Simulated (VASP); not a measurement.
VASP runs on Ir (fcc) share one base input (PBE GGA, plane waves, VASP's PBE PAW potentials (set 64)) and change the settings named in each case.

File POSCAR:
```
Ir
1
    0.0000000000     1.9130300000     1.9006810000
    1.8644190000     0.0000000000     1.9006810000
    1.8644190000     1.9130300000     0.0000000000
Ir
1
Direct
  0.0000000000   0.0000000000   0.0000000000
```

**INCAR**
```
SYSTEM=Ir
EDIFF=1E-6
GGA=PE
PREC=Accurate
LWAVE=.False.
ISMEAR=1
LCHARG=.False.
ALGO=Normal   ! blocked Davidson
SIGMA=0.1   ! width (eV)
ENCUT=400   ! plane-wave cut-off (eV)
ISIF=2   ! forces and stress, cell fixed
LMAXMIX=6
LREAL=.False.
NELM=100
LASPH=.True.
```

### KPOINTS
```
kpoints
0
Gamma
 15 15 15
0 0 0
```

POTCAR, in this order: Ir (PBE.64 set). Program: vasp_std.

**Question.** The input is changed, and against the base run the energy per atom (σ→0) falls by 0.001 eV/atom; the pressure falls by 1.01 GPa. Name the change that produced these shifts.
A) ENCUT = 300
B) ENCUT = 450
C) ENCUT = 250
D) ENCUT = 350

**Answer.** A, ENCUT = 300

At this cut-off the stress carries a Pulay error, which pulls relaxed volumes low.

The compound is Ir in the fcc structure. The cell was not relaxed at this level: its lattice is strained from cubic to orthorhombic (Fmmm).
